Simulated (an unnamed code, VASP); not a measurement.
# Te2Pd: VASP beside the unnamed code

Aim: how closely do two programs agree when they are given the same cell, functional and k mesh? The cell is taken from a series of runs on this material, whose earlier steps may have relaxed, scaled, displaced or heated it; both programs get it as it stands.

Program: the unnamed code. Level of theory: plane waves, with VASP 6.6.1 beside it; PBEsol. Results are calculated unless marked as measured.

### Step 1. The structure

The cell holds 3 atoms: 1 Pd and 2 Te. Cell: a = 3.964 Å, b = 3.935 Å, c = 30.424 Å, α = 90.0°, β = 90.0°, γ = 120.2°. Vacuum lies along c.

Coordinates:

```xyz
3
Lattice="3.9644 0.0000 0.0000 -1.9822 3.3989 0.0000 0.0000 0.0000 30.4240" Properties=species:S:1:pos:R:3
Pd    0.0000    0.0000   10.0000
Te    0.0000    2.2739   11.3769
Te    1.9822    1.1250    8.6231
```

### Step 2. VASP: zone-centre phonons, PBEsol

Second derivatives magnify differences that forces hide, and they need a tight electronic threshold.

Lines of VASP's logs that name or quote its potential files are left out.

File INCAR:

```
SYSTEM = Te2Pd
PREC = Accurate
ENCUT = 500
EDIFF = 1E-08
NELM = 120
ISMEAR = 0
SIGMA = 0.02
LREAL = .FALSE.
ALGO = Normal
GGA = PS
NBANDS = 17
LASPH = .TRUE.
LORBIT = 11
LWAVE = .FALSE.
LCHARG = .FALSE.
ISIF = 2
IBRION = 8
GGA_COMPAT = .FALSE.
EFERMI = MIDGAP
NELMDL = -8
KPAR = 2
```

File POSCAR:

```
Te2Pd
1.0
    3.9643641270      0.0000000000      0.0000000000
   -1.9821820635      3.3989076434      0.0000000000
    0.0000000000      0.0000000000     30.4240000000
Pd Te
1 2
Direct
    0.0000000000      0.0000000000      0.3286878780
    0.3345100037      0.6690200074      0.3739460820
    0.6654899963      0.3309799926      0.2834296740
```

File KPOINTS:

```
Automatic mesh
0
Gamma
12 12 1
0 0 0
```

The projector-augmented-wave data sets are Pd and Te (PBE family, release 64).

Started as:

```sh
mpirun -np 2 vasp_std
```

Numbers of over 12 decimals in the logs are rounded to 6 here.

The log of the run:

```text
[banner, memory and clock lines left out]
running    2 mpi-ranks, on    1 nodes
 distrk:  each k-point on    1 cores,    2 groups
 distr:  one band on    1 cores,    1 groups

 POSCAR found type information on POSCAR PdTe
 POSCAR found :  2 types and       3 ions
|                                                                             |
|               ----> ADVICE to this user running VASP <----                  |
|                                                                             |
|     You enforced a specific xc type in the INCAR file but a different       |
|     [... a line on the potential file left out ...]
|     I HOPE YOU KNOW WHAT YOU ARE DOING!                                     |
|                                                                             |

 LDA part: xc-table for (Slater+PW92), standard interpolation
 POSCAR, INCAR and KPOINTS ok, starting setup
 FFT: planning ... GRIDC
 FFT: planning ... GRID_SOFT
 FFT: planning ... GRID
 WAVECAR not read
 entering main loop
       N       E                     dE             d eps       ncg     rms          rms(c)
DAV:   1     0.158448188764E+03    0.15845E+03   -0.63490E+03  1462   0.855E+02
DAV:   2     0.866611557006E+00   -0.15758E+03   -0.14922E+03  2289   0.155E+02
DAV:   3    -0.138455289928E+02   -0.14712E+02   -0.14596E+02  1744   0.584E+01
DAV:   4    -0.141484359965E+02   -0.30291E+00   -0.30270E+00  2254   0.966E+00
DAV:   5    -0.141517287258E+02   -0.32927E-02   -0.32926E-02  2302   0.990E-01
DAV:   6    -0.141518011107E+02   -0.72385E-04   -0.72385E-04  2305   0.951E-02
DAV:   7    -0.141518033972E+02   -0.22866E-05   -0.22865E-05  2335   0.155E-02
DAV:   8    -0.141518034827E+02   -0.85452E-07   -0.85350E-07  2315   0.211E-03    0.111E+01
DAV:   9    -0.138867497726E+02    0.26505E+00   -0.32096E+00  1482   0.182E+01    0.711E+00
DAV:  10    -0.137587832914E+02    0.12797E+00   -0.16517E+00  1717   0.144E+01    0.337E+00
DAV:  11    -0.136522838884E+02    0.10650E+00   -0.25248E-01  1905   0.558E+00    0.730E-01
DAV:  12    -0.136487329397E+02    0.35509E-02   -0.37722E-02  1962   0.151E+00    0.277E-01
DAV:  13    -0.136487395454E+02   -0.66058E-05   -0.20229E-03  1944   0.325E-01    0.195E-01
DAV:  14    -0.136487672601E+02   -0.27715E-04   -0.29872E-04  1889   0.131E-01    0.879E-02
[...]
DAV:  25    -0.136490265188E+02   -0.47299E-06   -0.23924E-09  1663   0.334E-04    0.127E-03
DAV:  26    -0.136490274310E+02   -0.91226E-06   -0.10159E-08  1442   0.618E-04    0.247E-04
DAV:  27    -0.136490277482E+02   -0.31723E-06   -0.82657E-10  1549   0.141E-04    0.270E-04
DAV:  28    -0.136490280525E+02   -0.30430E-06   -0.46505E-09  1413   0.498E-04    0.220E-04
DAV:  29    -0.136490281073E+02   -0.54723E-07    0.33607E-10  1630   0.128E-04    0.162E-04
DAV:  30    -0.136490281880E+02   -0.80706E-07   -0.14247E-10  1238   0.982E-05    0.531E-05
DAV:  31    -0.136490282039E+02   -0.15899E-07    0.49280E-10  1468   0.594E-05    0.163E-05
DAV:  32    -0.136490282107E+02   -0.68346E-08    0.53482E-10  1285   0.340E-05
   1 F= -.13649028E+02 E0= -.13649028E+02  d E =-.303301E-07
 Linear response reoptimize wavefunctions to high precision
DAV:   1    -0.136490282112E+02   -0.46953E-09    0.57538E-10  1487   0.117E-05
DAV:   2    -0.136490282112E+02   -0.12733E-10    0.57673E-10  1355   0.256E-06
 Linear response DOF=           6
 Linear response progress:
  Degree of freedom:   1/  6
       N       E                     dE             d eps       ncg     rms          rms(c)
RMM:   1    -0.256698789759E+00   -0.25670E+00   -0.25291E-01  2641   0.342E+00
RMM:   2    -0.253526679531E+00    0.31721E-02   -0.65865E-03  2237   0.510E-01    0.185E-01
RMM:   3    -0.253605381671E+00   -0.78702E-04   -0.28142E-04  2197   0.114E-01    0.111E-01
RMM:   4    -0.254193024825E+00   -0.58764E-03   -0.56508E-04  2299   0.135E-01    0.203E-02
RMM:   5    -0.254098303396E+00    0.94721E-04   -0.22544E-05  2301   0.316E-02    0.102E-02
RMM:   6    -0.254052564161E+00    0.45739E-04   -0.92148E-06  2371   0.168E-02    0.175E-03
RMM:   7    -0.254051536644E+00    0.10275E-05   -0.88891E-07  2492   0.567E-03    0.147E-03
RMM:   8    -0.254044672406E+00    0.68642E-05   -0.52418E-08  2525   0.127E-03    0.921E-04
RMM:   9    -0.254033670093E+00    0.11002E-04   -0.71738E-08  2504   0.156E-03    0.220E-04
RMM:  10    -0.254034774022E+00   -0.11039E-05   -0.44098E-09  2556   0.423E-04    0.609E-05
RMM:  11    -0.254035390268E+00   -0.61625E-06    0.11405E-09  2640   0.130E-04    0.114E-05
RMM:  12    -0.254035409546E+00   -0.19278E-07    0.56683E-09  2631   0.359E-05    0.362E-06
RMM:  13    -0.254035439646E+00   -0.30100E-07    0.14839E-10  2667   0.135E-05    0.367E-06
RMM:  14    -0.254035412588E+00    0.27058E-07   -0.33115E-09  2614   0.871E-06    0.768E-07
RMM:  15    -0.254035405509E+00    0.70786E-08   -0.53628E-09  2428   0.616E-06    0.282E-07
 first order change of Fermi-energy   0.83236E-03
 force on displaced ion       1 direction 1 : -11.378   0.000   0.000
 Linear response progress:
  Degree of freedom:   2/  6
       N       E                     dE             d eps       ncg     rms          rms(c)
RMM:   1    -0.256644219785E+00   -0.25664E+00   -0.25309E-01  2656   0.342E+00
RMM:   2    -0.253500752556E+00    0.31435E-02   -0.66919E-03  2252   0.515E-01    0.185E-01
[...]
RMM:  14    -0.254014986693E+00   -0.43529E-07   -0.11325E-08  2693   0.139E-05    0.243E-06
RMM:  15    -0.254014966055E+00    0.20637E-07    0.79413E-11  2629   0.711E-06    0.177E-06
RMM:  16    -0.254014949616E+00    0.16439E-07    0.26178E-11  2467   0.591E-06    0.442E-07
RMM:  17    -0.254014946009E+00    0.36067E-08    0.52735E-10  2201   0.484E-06    0.420E-07
 first order change of Fermi-energy   0.33229E-02
 force on displaced ion       1 direction 2 :   0.000 -11.505  -0.097
 Linear response progress:
  Degree of freedom:   3/  6
       N       E                     dE             d eps       ncg     rms          rms(c)
RMM:   1    -0.278725344922E+00   -0.27873E+00   -0.25283E-01  2743   0.342E+00
RMM:   2    -0.275331289234E+00    0.33941E-02   -0.67608E-03  2276   0.541E-01    0.189E-01
RMM:   3    -0.275355611143E+00   -0.24322E-04   -0.33697E-04  2281   0.135E-01    0.110E-01
RMM:   4    -0.275867751950E+00   -0.51214E-03   -0.68935E-04  2498   0.152E-01    0.258E-02
RMM:   5    -0.275831428712E+00    0.36323E-04   -0.31272E-05  2532   0.310E-02    0.155E-02
RMM:   6    -0.275782504881E+00    0.48924E-04   -0.12343E-05  2465   0.197E-02    0.582E-03
RMM:   7    -0.275761900412E+00    0.20604E-04   -0.17067E-06  2518   0.749E-03    0.164E-03
RMM:   8    -0.275745148922E+00    0.16751E-04   -0.36428E-07  2588   0.309E-03    0.360E-04
RMM:   9    -0.275745012191E+00    0.13673E-06   -0.14279E-08  2622   0.687E-04    0.287E-04
RMM:  10    -0.275745525638E+00   -0.51345E-06   -0.20182E-11  2637   0.205E-04    0.178E-04
RMM:  11    -0.275746155120E+00   -0.62948E-06    0.11061E-08  2612   0.203E-04    0.511E-05
RMM:  12    -0.275746209353E+00   -0.54233E-07    0.18390E-08  2670   0.920E-05    0.258E-05
RMM:  13    -0.275746213333E+00   -0.39801E-08   -0.41022E-08  2670   0.900E-05    0.273E-05
 first order change of Fermi-energy  -0.23762E-03
 force on displaced ion       1 direction 3 :  -0.000  -0.097 -11.796
 Linear response progress:
  Degree of freedom:   4/  6
       N       E                     dE             d eps       ncg     rms          rms(c)
RMM:   1    -0.422368660699E-01   -0.42237E-01    0.34912E-02  6082   0.105E+00
RMM:   2    -0.417862562775E-01    0.45061E-03   -0.20458E-03  4123   0.237E-01    0.722E-02
RMM:   3    -0.417545340511E-01    0.31722E-04   -0.97825E-05  4103   0.585E-02    0.466E-02
RMM:   4    -0.417149254377E-01    0.39609E-04   -0.16051E-05  4349   0.240E-02    0.127E-02
RMM:   5    -0.417064865411E-01    0.84389E-05   -0.11742E-06  4455   0.695E-03    0.349E-03
RMM:   6    -0.417019120946E-01    0.45744E-05   -0.25259E-07  4520   0.253E-03    0.922E-04
RMM:   7    -0.417015962179E-01    0.31588E-06    0.69637E-08  4558   0.890E-04    0.580E-04
RMM:   8    -0.417013995048E-01    0.19671E-06   -0.25749E-08  4526   0.356E-04    0.220E-04
RMM:   9    -0.417013001782E-01    0.99327E-07   -0.71782E-09  4572   0.166E-04    0.290E-05
RMM:  10    -0.417012753819E-01    0.24796E-07    0.59523E-09  4634   0.546E-05    0.151E-05
RMM:  11    -0.417012668646E-01    0.85173E-08   -0.86151E-09  4549   0.302E-05    0.771E-06
 first order change of Fermi-energy  -0.49340E-03
 force on displaced ion       2 direction 1 :  -6.352  -0.000   0.000
 Linear response progress:
  Degree of freedom:   5/  6
       N       E                     dE             d eps       ncg     rms          rms(c)
RMM:   1    -0.420963273896E-01   -0.42096E-01    0.33867E-02  3562   0.105E+00
RMM:   2    -0.416043638371E-01    0.49196E-03   -0.20572E-03  2397   0.240E-01    0.716E-02
RMM:   3    -0.415715698988E-01    0.32794E-04   -0.99755E-05  2402   0.593E-02    0.463E-02
RMM:   4    -0.415315825733E-01    0.39987E-04   -0.15623E-05  2532   0.237E-02    0.134E-02
RMM:   5    -0.415225048690E-01    0.90777E-05   -0.15877E-06  2606   0.744E-03    0.353E-03
RMM:   6    -0.415196896862E-01    0.28152E-05   -0.18547E-07  2629   0.322E-03    0.206E-03
RMM:   7    -0.415177553247E-01    0.19344E-05   -0.14458E-07  2610   0.157E-03    0.623E-04
RMM:   8    -0.415174714075E-01    0.28392E-06    0.13762E-08  2666   0.435E-04    0.321E-04
RMM:   9    -0.415173394852E-01    0.13192E-06   -0.61673E-08  2645   0.249E-04    0.100E-04
RMM:  10    -0.415172811425E-01    0.58343E-07   -0.13446E-08  2665   0.896E-05    0.226E-05
RMM:  11    -0.415172593564E-01    0.21786E-07   -0.24903E-08  2641   0.428E-05    0.854E-06
RMM:  12    -0.415172663064E-01   -0.69500E-08   -0.23735E-08  2710   0.155E-05    0.421E-06
 first order change of Fermi-energy   0.49961E+00
 force on displaced ion       2 direction 2 :  -0.000  -6.421  -0.030
 Linear response progress:
  Degree of freedom:   6/  6
       N       E                     dE             d eps       ncg     rms          rms(c)
RMM:   1    -0.758952129049E-01   -0.75895E-01    0.35205E-02  3376   0.103E+00
RMM:   2    -0.751421414841E-01    0.75307E-03   -0.16747E-03  2421   0.229E-01    0.133E-01
RMM:   3    -0.750320685826E-01    0.11007E-03   -0.11639E-04  2548   0.598E-02    0.887E-02
RMM:   4    -0.749556051762E-01    0.76463E-04   -0.70265E-05  2638   0.392E-02    0.245E-02
RMM:   5    -0.749380213607E-01    0.17584E-04   -0.22606E-05  2608   0.228E-02    0.110E-02
RMM:   6    -0.749463397258E-01   -0.83184E-05   -0.38383E-06  2581   0.106E-02    0.708E-03
RMM:   7    -0.749508489775E-01   -0.45093E-05   -0.65600E-07  2638   0.396E-03    0.132E-03
RMM:   8    -0.749519724894E-01   -0.11235E-05   -0.97294E-08  2641   0.186E-03    0.113E-03
RMM:   9    -0.749523798672E-01   -0.40738E-06   -0.66903E-08  2643   0.141E-03    0.621E-04
RMM:  10    -0.749540714615E-01   -0.16916E-05   -0.20973E-08  2625   0.404E-04    0.341E-04
RMM:  11    -0.749565135326E-01   -0.24421E-05   -0.31995E-08  2587   0.368E-04    0.121E-04
RMM:  12    -0.749584046113E-01   -0.18911E-05   -0.50204E-09  2684   0.328E-04    0.143E-04
RMM:  13    -0.749592732347E-01   -0.86862E-06   -0.32274E-07  2741   0.278E-04    0.433E-05
RMM:  14    -0.749594729633E-01   -0.19973E-06   -0.29545E-07  2746   0.613E-05    0.311E-05
RMM:  15    -0.749595392948E-01   -0.66331E-07   -0.11141E-07  2802   0.934E-05    0.130E-05
RMM:  16    -0.749595182569E-01    0.21038E-07   -0.11572E-07  2815   0.522E-05    0.242E-05
RMM:  17    -0.749595446410E-01   -0.26384E-07   -0.26517E-08  2831   0.367E-05    0.462E-06
RMM:  18    -0.749595538616E-01   -0.92206E-08   -0.37710E-08  2681   0.178E-05    0.823E-06
 first order change of Fermi-energy  -0.19415E+00
 force on displaced ion       2 direction 3 :   0.000  -0.032  -7.708
 Linear response finished
```

Parts of OUTCAR (step 2):

```text
ion  position               nearest neighbor table
   1  0.000  0.000  0.329-   3 2.66   2 2.66   3 2.66   3 2.66   2 2.66   2 2.66
   2  0.335  0.669  0.374-   1 2.66   1 2.66   1 2.66   3 3.56   3 3.58   3 3.58
   3  0.665  0.331  0.283-   1 2.66   1 2.66   1 2.66   2 3.56   2 3.58   2 3.58

  LATTYP: Found a base centered orthorhombic cell.
 ALAT       =     3.9643641270
 B/A-ratio  =     1.7147302995
 C/A-ratio  =     7.6743707251

 Subroutine GETGRP returns: Found  4 space group operations
 (whereof  2 operations were pure point group operations)

The static configuration has the point symmetry C_1h.
 The point group associated with its full space group is C_2h.

 Found     43 irreducible k-points:

   k-points           NKPTS =     43   k-points in BZ     NKDIM =     43   number of bands    NBANDS=     17

   dimension x,y,z NGX =    30 NGY =   30 NGZ =  224
   dimension x,y,z NGXF=    60 NGYF=   60 NGZF=  448

   ENCUT  =  500.0 eV  36.75 Ry    6.06 a.u.   7.23  7.17 55.47*2*pi/ulx,y,z

   NELECT =      22.0000    total number of electrons

 k-points in reciprocal lattice and weights: Automatic mesh
   0.00000000  0.00000000  0.00000000       0.007
   0.08333333 -0.00000000  0.00000000       0.028
   0.16666667 -0.00000000  0.00000000       0.028
   0.25000000  0.00000000  0.00000000       0.028
   0.33333333 -0.00000000  0.00000000       0.028
   0.41666667 -0.00000000  0.00000000       0.028
   0.50000000  0.00000000  0.00000000       0.014
   0.00000000  0.08333333  0.00000000       0.014
   0.08333333  0.08333333  0.00000000       0.028
[...]
0.16666667  0.41666667  0.00000000       0.014
   0.00000000  0.50000000  0.00000000       0.007

 average (electrostatic) potential at core
       1 -83.8507       2 -96.8370       3 -96.8370

  Total        0.1233100      0.4310275     -0.0083882      0.0000000     -0.0003226      0.0000000
  in kB        0.4819252      1.6845593     -0.0327830      0.0000000     -0.0012606      0.0000000
  external PRESSURE =       0.7112338 kB  Pullay stress =       0.0000000 kB

  energy-cutoff  :      500.00
  volume of cell :      409.95
      direct lattice vectors                 reciprocal lattice vectors
     3.964364127  0.000000000  0.000000000     0.252247263  0.147106086  0.000000000
    -1.982182064  3.398907643  0.000000000     0.000000000  0.294212172  0.000000000
     0.000000000  0.000000000 30.424000000     0.000000000  0.000000000  0.032868788

 POSITION                                       TOTAL-FORCE (eV/Angst)
 -----------------------------------------------------------------------------------
      0.00000      0.00000     10.00000         0.000000      0.000000      0.000000
     -0.00000      2.27394     11.37694         0.000000      0.000078     -0.000070
      1.98218      1.12497      8.62306         0.000000     -0.000078      0.000070
 -----------------------------------------------------------------------------------
    total drift:                                0.000000     -0.000001     -0.000076

 Eigenvectors and eigenvalues of the dynamical matrix
 ----------------------------------------------------

   1 f  =    6.204098 THz    38.981499 2PiTHz  206.946443 cm-1    25.658077 meV
             X         Y         Z           dx          dy          dz
      0.000000  0.000000 10.000000     0.000000   -0.246865   -0.802864
     -0.000000  2.273937 11.376936    -0.000000    0.112808    0.366753
      1.982182  1.124970  8.623064    -0.000000    0.112808    0.366753

   2 f  =    6.112706 THz    38.407267 2PiTHz  203.897938 cm-1    25.280111 meV
             X         Y         Z           dx          dy          dz
      0.000000  0.000000 10.000000     0.000000   -0.802727    0.246951
     -0.000000  2.273937 11.376936    -0.000000    0.366903   -0.112714
      1.982182  1.124970  8.623064    -0.000000    0.366903   -0.112714

   3 f  =    6.087018 THz    38.245862 2PiTHz  203.041064 cm-1    25.173872 meV
             X         Y         Z           dx          dy          dz
      0.000000  0.000000 10.000000    -0.839781   -0.000000   -0.000000
     -0.000000  2.273937 11.376936     0.383907    0.000000    0.000000
      1.982182  1.124970  8.623064     0.383907    0.000000    0.000000

   4 f  =    4.268948 THz    26.822590 2PiTHz  142.396773 cm-1    17.654942 meV
             X         Y         Z           dx          dy          dz
      0.000000  0.000000 10.000000     0.000000    0.000000   -0.000000
     -0.000000  2.273937 11.376936    -0.000000   -0.003829   -0.707096
      1.982182  1.124970  8.623064     0.000000    0.003829    0.707096

   5 f  =    3.681888 THz    23.133984 2PiTHz  122.814562 cm-1    15.227058 meV
             X         Y         Z           dx          dy          dz
      0.000000  0.000000 10.000000    -0.000000    0.000000   -0.000000
     -0.000000  2.273937 11.376936     0.000000    0.707096   -0.003829
      1.982182  1.124970  8.623064    -0.000000   -0.707096    0.003829

   6 f  =    3.662201 THz    23.010285 2PiTHz  122.157863 cm-1    15.145638 meV
             X         Y         Z           dx          dy          dz
      0.000000  0.000000 10.000000    -0.000000    0.000000    0.000000
     -0.000000  2.273937 11.376936     0.707107   -0.000000   -0.000000
      1.982182  1.124970  8.623064    -0.707107    0.000000    0.000000

   7 f/i=    0.000955 THz     0.006001 2PiTHz    0.031860 cm-1     0.003950 meV
             X         Y         Z           dx          dy          dz
      0.000000  0.000000 10.000000     0.000000    0.133672   -0.525885
     -0.000000  2.273937 11.376936     0.000000    0.146366   -0.575643
      1.982182  1.124970  8.623064     0.000000    0.146366   -0.575643

   8 f/i=    0.002765 THz     0.017373 2PiTHz    0.092232 cm-1     0.011435 meV
             X         Y         Z           dx          dy          dz
      0.000000  0.000000 10.000000     0.000000    0.526135    0.133675
     -0.000000  2.273937 11.376936     0.000000    0.575529    0.146365
      1.982182  1.124970  8.623064     0.000000    0.575529    0.146365

   9 f/i=    0.003217 THz     0.020216 2PiTHz    0.107324 cm-1     0.013306 meV
             X         Y         Z           dx          dy          dz
      0.000000  0.000000 10.000000     0.542926   -0.000000   -0.000000
     -0.000000  2.273937 11.376936     0.593814   -0.000000   -0.000000
      1.982182  1.124970  8.623064     0.593814   -0.000000   -0.000000

 ELASTIC MODULI CONTR FROM IONIC RELAXATION (kBar)
 Direction    XX          YY          ZZ          XY          YZ          ZX
 --------------------------------------------------------------------------------
 XX        -127.4233    -61.8614   -115.9349     -0.0000     58.8712      0.0000
 YY         -61.8614   -131.2293   -116.1261     -0.0000    -62.5503      0.0000
 ZZ        -115.9349   -116.1261   -140.8695     -0.0000     -0.3264      0.0000
 XY          -0.0000     -0.0000     -0.0000    -41.2441     -0.0000     61.7857
 YZ          58.8712    -62.5503     -0.3264     -0.0000   -109.2657      0.0000
 ZX           0.0000      0.0000      0.0000     61.7857      0.0000    -92.5581
 --------------------------------------------------------------------------------
```

(Continued in part 2 of 2.)

[Lines on the potential files, build, host, timing and source positions are cut from VASP's logs without a mark.]

[Logs are printed without paths, hosts, clocks, repeated set-up lines and the standing remarks that a program may print on its own settings, such as how far it seeks lower states.]

[Hosts, paths, dates, database ids (printed as entryN), source tags and the programs' standing remarks are cut or masked in the printed files.]

[VASP runs that did not converge can be left out without a line of their own.]
